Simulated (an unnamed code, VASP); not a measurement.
## Ge: VASP beside the unnamed code

Wanted: the spread between two codes on one cell, functional and k mesh. The cell is taken from a series of runs on this material, whose earlier steps may have relaxed, scaled, displaced or heated it; both programs get it as it stands.

Program: the unnamed code. Level of theory: plane waves, with VASP 6.6.1 beside it; LDA. Results are calculated unless marked as measured.

**1. The starting structure**

The structure is cubic, space group Fd-3m (No. 227). Conventional cell: a = 5.622 Å, b = 5.622 Å, c = 5.622 Å, α = 90.00°, β = 90.00°, γ = 90.00°. Nearest to Ge lie 4 Ge at 2.43 Å.

Structure file:

```xyz
8
Lattice="5.6221 0.0000 0.0000 0.0000 5.6221 0.0000 0.0000 0.0000 5.6221" Properties=species:S:1:pos:R:3 pbc="T T T"
Ge    0.0000    0.0000    0.0000
Ge    2.8111    2.8111    0.0000
Ge    2.8111    0.0000    2.8111
Ge    0.0000    2.8111    2.8111
Ge    1.4055    1.4055    1.4055
Ge    4.2166    4.2166    1.4055
Ge    4.2166    1.4055    4.2166
Ge    1.4055    4.2166    4.2166
```

**2. VASP: zone-centre phonons, LDA**

Second derivatives magnify differences that forces hide, and they need a tight electronic threshold.

Lines of VASP's logs that name or quote its potential files are left out.

Input file INCAR:

```
SYSTEM = Ge
PREC = Accurate
ENCUT = 500
EDIFF = 1E-08
NELM = 120
ISMEAR = 0
SIGMA = 0.02
LREAL = .FALSE.
ALGO = Normal
GGA = CA
NBANDS = 69
LORBIT = 11
LWAVE = .FALSE.
LCHARG = .FALSE.
ISIF = 2
IBRION = 8
LASPH = .TRUE.
GGA_COMPAT = .FALSE.
KPAR = 2
```

Input file POSCAR:

```
Ge
1.0
    5.6221331145      0.0000000000      0.0000000000
    0.0000000000      5.6221331145      0.0000000000
    0.0000000000      0.0000000000      5.6221331145
Ge
8
Direct
    0.0000000000      0.0000000000      0.0000000000
    0.5000000000      0.5000000000      0.0000000000
    0.5000000000      0.0000000000      0.5000000000
    0.0000000000      0.5000000000      0.5000000000
    0.2500000000      0.2500000000      0.2500000000
    0.7500000000      0.7500000000      0.2500000000
    0.7500000000      0.2500000000      0.7500000000
    0.2500000000      0.7500000000      0.7500000000
```

Input file KPOINTS:

```
Automatic mesh
0
Gamma
6 6 6
0 0 0
```

PAW data sets: Ge_d (LDA family, release 64).

On the command line:

```
> mpirun -np 2 vasp_std
```

Numbers of over 12 decimals in the logs are rounded to 6 here.

What it wrote:

```text
[banner, memory and clock lines left out]
running    2 mpi-ranks, on    1 nodes
 distrk:  each k-point on    1 cores,    2 groups
 distr:  one band on    1 cores,    1 groups

 POSCAR found type information on POSCAR Ge
 POSCAR found :  1 types and       8 ions
 LDA part: xc-table for (Slater(with rela. corr.)+CA(PZ))
 , standard interpolation
 POSCAR, INCAR and KPOINTS ok, starting setup
 FFT: planning ... GRIDC
 FFT: planning ... GRID_SOFT
 FFT: planning ... GRID
 WAVECAR not read
 entering main loop
       N       E                     dE             d eps       ncg     rms          rms(c)
DAV:   1     0.137325942358E+04    0.13733E+04   -0.49181E+04  3250   0.436E+03
DAV:   2     0.234534505806E+03   -0.11387E+04   -0.10978E+04  2760   0.108E+03
DAV:   3    -0.172345220508E+02   -0.25177E+03   -0.23937E+03  2902   0.257E+02
DAV:   4    -0.414215437489E+02   -0.24187E+02   -0.23609E+02  3150   0.864E+01
DAV:   5    -0.422712286780E+02   -0.84968E+00   -0.84517E+00  3072   0.179E+01    0.685E+00
DAV:   6    -0.418012754700E+02    0.46995E+00   -0.37824E-01  3153   0.303E+00    0.384E+00
DAV:   7    -0.415578044174E+02    0.24347E+00   -0.31818E-01  3027   0.227E+00    0.276E-01
DAV:   8    -0.415610150861E+02   -0.32107E-02   -0.27053E-02  3150   0.871E-01    0.170E-01
DAV:   9    -0.415614124043E+02   -0.39732E-03   -0.59829E-04  3703   0.117E-01    0.328E-02
DAV:  10    -0.415614016855E+02    0.10719E-04   -0.30755E-05  3246   0.462E-02    0.160E-02
DAV:  11    -0.415614016646E+02    0.20857E-07   -0.37271E-06  3108   0.136E-02    0.535E-03
DAV:  12    -0.415614015703E+02    0.94380E-07   -0.98110E-07  3212   0.415E-03    0.126E-03
DAV:  13    -0.415614015756E+02   -0.53260E-08   -0.38963E-08  2217   0.996E-04
   1 F= -.41561402E+02 E0= -.41561352E+02  d E =-.987606E-04
 Linear response reoptimize wavefunctions to high precision
DAV:   1    -0.415614015754E+02    0.13461E-09   -0.82398E-09  1712   0.102E-03
DAV:   2    -0.415614015756E+02   -0.13824E-09   -0.11873E-09  1659   0.218E-04
DAV:   3    -0.415614015756E+02   -0.58208E-10   -0.29568E-10  1644   0.129E-04
 Linear response DOF=           1
 Linear response progress:
  Degree of freedom:   1/  1
       N       E                     dE             d eps       ncg     rms          rms(c)
RMM:   1    -0.194648604698E+00   -0.19465E+00    0.86246E+00  8605   0.260E+01
RMM:   2    -0.200761664311E+00   -0.61131E-02   -0.20078E-02 10774   0.882E-01    0.756E-02
RMM:   3    -0.201201596356E+00   -0.43993E-03   -0.21385E-03 12225   0.272E-01    0.426E-02
RMM:   4    -0.201162986742E+00    0.38610E-04   -0.12060E-04 11033   0.716E-02    0.878E-03
RMM:   5    -0.201170234172E+00   -0.72474E-05   -0.63461E-05 12543   0.316E-02    0.312E-03
RMM:   6    -0.201174959719E+00   -0.47255E-05   -0.19755E-05 11668   0.715E-03    0.148E-03
RMM:   7    -0.201179886094E+00   -0.49264E-05   -0.80399E-06 12325   0.279E-03    0.363E-04
RMM:   8    -0.201179319579E+00    0.56652E-06   -0.24867E-06 11195   0.116E-03    0.111E-04
RMM:   9    -0.201179277784E+00    0.41794E-07   -0.29244E-06 13068   0.534E-04    0.533E-05
RMM:  10    -0.201178935155E+00    0.34263E-06   -0.11700E-06 11463   0.334E-04    0.146E-05
RMM:  11    -0.201178923031E+00    0.12125E-07   -0.54038E-07 13396   0.245E-04    0.817E-06
RMM:  12    -0.201178925162E+00   -0.21316E-08   -0.10619E-07 13025   0.227E-04    0.436E-06
RMM:  13    -0.201178945381E+00   -0.20219E-07   -0.62988E-07 14223   0.213E-04    0.861E-07
RMM:  14    -0.201178906953E+00    0.38428E-07   -0.19996E-07 13876   0.212E-04    0.113E-06
RMM:  15    -0.201178868277E+00    0.38676E-07   -0.19983E-08 14133   0.209E-04    0.512E-07
RMM:  16    -0.201178884856E+00   -0.16578E-07   -0.33891E-07 13637   0.210E-04    0.214E-07
RMM:  17    -0.201178865049E+00    0.19807E-07   -0.27960E-07 13941   0.209E-04    0.194E-07
RMM:  18    -0.201178869264E+00   -0.42158E-08   -0.15903E-07 13967   0.210E-04    0.119E-07
RMM:  19    -0.201178882959E+00   -0.13694E-07   -0.63277E-07 14285   0.209E-04    0.566E-08
 first order change of Fermi-energy   0.25291E-05
 force on displaced ion       1 direction 1 : -11.479   0.000  -0.000
 Linear response finished
```

OUTCAR, selected parts (step 2):

```text
ion  position               nearest neighbor table
   1  0.000  0.000  0.000-   5 2.43   6 2.43   7 2.43   8 2.43
   2  0.500  0.500  0.000-   5 2.43   6 2.43   7 2.43   8 2.43
   3  0.500  0.000  0.500-   5 2.43   6 2.43   7 2.43   8 2.43
   4  0.000  0.500  0.500-   5 2.43   6 2.43   7 2.43   8 2.43
   5  0.250  0.250  0.250-   1 2.43   2 2.43   3 2.43   4 2.43
   6  0.750  0.750  0.250-   1 2.43   2 2.43   3 2.43   4 2.43
   7  0.750  0.250  0.750-   1 2.43   2 2.43   3 2.43   4 2.43
   8  0.250  0.750  0.750-   1 2.43   2 2.43   3 2.43   4 2.43

  LATTYP: Found a simple cubic cell.
 ALAT       =     5.6221331145

 Subroutine GETGRP returns: Found 48 space group operations
 (whereof 24 operations were pure point group operations)

The static configuration has the point symmetry T_d .
 The point group associated with its full space group is O_h .

 Found     20 irreducible k-points:

   k-points           NKPTS =     20   k-points in BZ     NKDIM =     20   number of bands    NBANDS=     69

   dimension x,y,z NGX =    42 NGY =   42 NGZ =   42
   dimension x,y,z NGXF=    84 NGYF=   84 NGZF=   84

   ENCUT  =  500.0 eV  36.75 Ry    6.06 a.u.  10.25 10.25 10.25*2*pi/ulx,y,z

   NELECT =     112.0000    total number of electrons

 k-points in reciprocal lattice and weights: Automatic mesh
   0.00000000  0.00000000  0.00000000       0.005
   0.16666667  0.00000000  0.00000000       0.028
   0.33333333  0.00000000  0.00000000       0.028
   0.50000000  0.00000000  0.00000000       0.014
   0.16666667  0.16666667  0.00000000       0.056
   0.33333333  0.16666667  0.00000000       0.111
   0.50000000  0.16666667  0.00000000       0.056
   0.33333333  0.33333333  0.00000000       0.056
   0.50000000  0.33333333  0.00000000       0.056
[...]
0.50000000  0.50000000  0.33333333       0.028
   0.50000000  0.50000000  0.50000000       0.005

 average (electrostatic) potential at core
       1 -75.2419       2 -75.2419       3 -75.2419       4 -75.2419       5 -75.2419
       6 -75.2419       7 -75.2419       8 -75.2419

  Total        0.0140691      0.0140691      0.0140691     -0.0000000     -0.0000000     -0.0000000
  in kB        0.1268454      0.1268454      0.1268454     -0.0000000     -0.0000000     -0.0000000
  external PRESSURE =       0.1268454 kB  Pullay stress =       0.0000000 kB

  energy-cutoff  :      500.00
  volume of cell :      177.71
      direct lattice vectors                 reciprocal lattice vectors
     5.622133115  0.000000000  0.000000000     0.177868432  0.000000000  0.000000000
     0.000000000  5.622133115  0.000000000     0.000000000  0.177868432  0.000000000
     0.000000000  0.000000000  5.622133115     0.000000000  0.000000000  0.177868432

 POSITION                                       TOTAL-FORCE (eV/Angst)
 -----------------------------------------------------------------------------------
[...]
4.21660      4.21660      1.40553        -0.000000      0.000000      0.000000
      4.21660      1.40553      4.21660         0.000000     -0.000000      0.000000
      1.40553      4.21660      4.21660         0.000000     -0.000000     -0.000000
 -----------------------------------------------------------------------------------
    total drift:                                0.000000      0.000000     -0.000000

 Eigenvectors and eigenvalues of the dynamical matrix
 ----------------------------------------------------

   1 f  =    8.484113 THz    53.307255 2PiTHz  282.999555 cm-1    35.087457 meV
             X         Y         Z           dx          dy          dz
      0.000000  0.000000  0.000000     0.021272    0.010679    0.352751
      2.811067  2.811067  0.000000     0.021272    0.010679    0.352751
      2.811067  0.000000  2.811067     0.021272    0.010679    0.352751
      0.000000  2.811067  2.811067     0.021272    0.010679    0.352751
      1.405533  1.405533  1.405533    -0.021272   -0.010679   -0.352751
      4.216600  4.216600  1.405533    -0.021272   -0.010679   -0.352751
      4.216600  1.405533  4.216600    -0.021272   -0.010679   -0.352751
      1.405533  4.216600  4.216600    -0.021272   -0.010679   -0.352751

   2 f  =    8.484113 THz    53.307255 2PiTHz  282.999555 cm-1    35.087457 meV
             X         Y         Z           dx          dy          dz
      0.000000  0.000000  0.000000    -0.164579    0.312912    0.000452
      2.811067  2.811067  0.000000    -0.164579    0.312912    0.000452
      2.811067  0.000000  2.811067    -0.164579    0.312912    0.000452
      0.000000  2.811067  2.811067    -0.164579    0.312912    0.000452
      1.405533  1.405533  1.405533     0.164579   -0.312912   -0.000452
      4.216600  4.216600  1.405533     0.164579   -0.312912   -0.000452
      4.216600  1.405533  4.216600     0.164579   -0.312912   -0.000452
      1.405533  4.216600  4.216600     0.164579   -0.312912   -0.000452

   3 f  =    8.484113 THz    53.307255 2PiTHz  282.999555 cm-1    35.087457 meV
             X         Y         Z           dx          dy          dz
      0.000000  0.000000  0.000000    -0.312188   -0.164233    0.023797
      2.811067  2.811067  0.000000    -0.312188   -0.164233    0.023797
      2.811067  0.000000  2.811067    -0.312188   -0.164233    0.023797
      0.000000  2.811067  2.811067    -0.312188   -0.164233    0.023797
      1.405533  1.405533  1.405533     0.312188    0.164233   -0.023797
      4.216600  4.216600  1.405533     0.312188    0.164233   -0.023797
      4.216600  1.405533  4.216600     0.312188    0.164233   -0.023797
      1.405533  4.216600  4.216600     0.312188    0.164233   -0.023797

   4 f  =    8.028570 THz    50.444994 2PiTHz  267.804275 cm-1    33.203483 meV
             X         Y         Z           dx          dy          dz
      0.000000  0.000000  0.000000     0.266700    0.021224   -0.268394
      2.811067  2.811067  0.000000    -0.069118   -0.314596    0.268394
      2.811067  0.000000  2.811067     0.069118   -0.021224   -0.051355
      0.000000  2.811067  2.811067    -0.266700    0.314596    0.051355
      1.405533  1.405533  1.405533     0.306561    0.009728   -0.335819
      4.216600  4.216600  1.405533    -0.013189   -0.207311    0.335819
      4.216600  1.405533  4.216600     0.013189   -0.009728    0.000001
      1.405533  4.216600  4.216600    -0.306561    0.207311   -0.000001

   5 f  =    8.028570 THz    50.444994 2PiTHz  267.804275 cm-1    33.203483 meV
             X         Y         Z           dx          dy          dz
      0.000000  0.000000  0.000000     0.016419    0.158707    0.070595
      2.811067  2.811067  0.000000    -0.115439   -0.083119   -0.070595
      2.811067  0.000000  2.811067     0.115439   -0.158707    0.446457
      0.000000  2.811067  2.811067    -0.016419    0.083119   -0.446457
      1.405533  1.405533  1.405533    -0.296320    0.237441   -0.186843
      4.216600  4.216600  1.405533     0.220732   -0.138421    0.186843
      4.216600  1.405533  4.216600    -0.220732   -0.237441    0.054984
      1.405533  4.216600  4.216600     0.296320    0.138421   -0.054984

   6 f  =    8.028570 THz    50.444994 2PiTHz  267.804275 cm-1    33.203483 meV
             X         Y         Z           dx          dy          dz
      0.000000  0.000000  0.000000     0.332148    0.163096    0.284506
      2.811067  2.811067  0.000000     0.163906    0.024974   -0.284506
      2.811067  0.000000  2.811067    -0.163906   -0.163096   -0.068150
      0.000000  2.811067  2.811067    -0.332148   -0.024974    0.068150
      1.405533  1.405533  1.405533    -0.202213   -0.424355   -0.153182
      4.216600  4.216600  1.405533     0.014143   -0.071699    0.153182
      4.216600  1.405533  4.216600    -0.014143    0.424355   -0.015060
      1.405533  4.216600  4.216600     0.202213    0.071699    0.015060

   7 f  =    8.028570 THz    50.444994 2PiTHz  267.804275 cm-1    33.203483 meV
             X         Y         Z           dx          dy          dz
      0.000000  0.000000  0.000000    -0.042871   -0.324600    0.244232
      2.811067  2.811067  0.000000     0.044466   -0.282458   -0.244232
      2.811067  0.000000  2.811067    -0.044466    0.324600    0.037258
      0.000000  2.811067  2.811067     0.042871    0.282458   -0.037258
      1.405533  1.405533  1.405533     0.162784   -0.104285    0.064739
      4.216600  4.216600  1.405533     0.444274    0.102690   -0.064739
      4.216600  1.405533  4.216600    -0.444274    0.104285    0.022598
      1.405533  4.216600  4.216600    -0.162784   -0.102690   -0.022598

   8 f  =    8.028570 THz    50.444994 2PiTHz  267.804275 cm-1    33.203483 meV
             X         Y         Z           dx          dy          dz
      0.000000  0.000000  0.000000    -0.092295    0.169733    0.179544
      2.811067  2.811067  0.000000    -0.359504   -0.108580   -0.179544
      2.811067  0.000000  2.811067     0.359504   -0.169733   -0.198504
      0.000000  2.811067  2.811067     0.092295    0.108580    0.198504
      1.405533  1.405533  1.405533    -0.021096    0.036875   -0.272761
      4.216600  4.216600  1.405533    -0.040056    0.414923    0.272761
      4.216600  1.405533  4.216600     0.040056   -0.036875    0.005552
      1.405533  4.216600  4.216600     0.021096   -0.414923   -0.005552

   9 f  =    8.028570 THz    50.444994 2PiTHz  267.804275 cm-1    33.203483 meV
             X         Y         Z           dx          dy          dz
      0.000000  0.000000  0.000000     0.240671   -0.252165    0.012319
      2.811067  2.811067  0.000000    -0.271681    0.227870   -0.012319
      2.811067  0.000000  2.811067     0.271681    0.252165    0.051016
      0.000000  2.811067  2.811067    -0.240671   -0.227870   -0.051016
      1.405533  1.405533  1.405533    -0.019520    0.034853   -0.016159
      4.216600  4.216600  1.405533     0.043815   -0.003843    0.016159
      4.216600  1.405533  4.216600    -0.043815   -0.034853   -0.496194
      1.405533  4.216600  4.216600     0.019520    0.003843    0.496194

  10 f  =    7.058435 THz    44.349457 2PiTHz  235.444058 cm-1    29.191330 meV
             X         Y         Z           dx          dy          dz
      0.000000  0.000000  0.000000     0.027524   -0.399233    0.172566
      2.811067  2.811067  0.000000    -0.027524    0.399233    0.172566
      2.811067  0.000000  2.811067    -0.027524   -0.399233   -0.172566
      0.000000  2.811067  2.811067     0.027524    0.399233   -0.172566
      1.405533  1.405533  1.405533     0.123558   -0.211592   -0.006201
      4.216600  4.216600  1.405533    -0.123558    0.211592   -0.006201
      4.216600  1.405533  4.216600    -0.123558   -0.211592    0.006201
      1.405533  4.216600  4.216600     0.123558    0.211592    0.006201

  11 f  =    7.058435 THz    44.349457 2PiTHz  235.444058 cm-1    29.191330 meV
             X         Y         Z           dx          dy          dz
      0.000000  0.000000  0.000000     0.033479    0.043524    0.359396
      2.811067  2.811067  0.000000    -0.033479   -0.043524    0.359396
      2.811067  0.000000  2.811067    -0.033479    0.043524   -0.359396
      0.000000  2.811067  2.811067     0.033479   -0.043524   -0.359396
    [... 145 further lines ...]
      4.216600  1.405533  4.216600     0.306453    0.176310    0.001128
      1.405533  4.216600  4.216600     0.306453    0.176310    0.001128

 ELASTIC MODULI CONTR FROM IONIC RELAXATION (kBar)
 Direction    XX          YY          ZZ          XY          YZ          ZX
 --------------------------------------------------------------------------------
 XX          -0.0000     -0.0000     -0.0000     -0.0000      0.0000     -0.0000
 YY          -0.0000     -0.0000     -0.0000     -0.0000      0.0000     -0.0000
 ZZ          -0.0000     -0.0000     -0.0000     -0.0000      0.0000     -0.0000
 XY          -0.0000     -0.0000     -0.0000   -263.0104      0.0000     -0.0000
 YZ           0.0000      0.0000      0.0000      0.0000   -263.0104      0.0000
 ZX          -0.0000     -0.0000     -0.0000     -0.0000      0.0000   -263.0104
 --------------------------------------------------------------------------------
```

(Continued in part 2 of 2.)

[Lines on the potential files, build, host, timing and source positions are cut from VASP's logs without a mark.]

[Logs are printed without paths, hosts, clocks, repeated set-up lines and the standing remarks that a program may print on its own settings, such as how far it seeks lower states.]

[Hosts, paths, dates, database ids (printed as entryN), source tags and the programs' standing remarks are cut or masked in the printed files.]

[VASP runs that did not converge can be left out without a line of their own.]
